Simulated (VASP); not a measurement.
Bulk BAs (zinc blende, no vacuum) strained like a (110) film: uniaxial in-plane strain along [001], the other in-plane axis held, normal axis and ions relaxed with PBEsol. Gaps from mBJ in VASP (PAW), over mesh and path in the film cell's folded zone.

```
strain (%)  gap (eV)
----------  --------
-1             1.548
+1             1.676
```

Q: Take the line through the two rows and predict the gap at +2 %.

A: The slope is 0.064 eV per cent, which gives 1.612 + (0.064)(+2) = 1.74 eV. The run gave 1.60 eV, -0.14 eV from the line, so the dependence isn't linear over this range; another valley or band may have taken over.

Runs of the series that failed, ran out of time, didn't relax or are held back are left out.

The compound is BAs in the zinc blende structure.
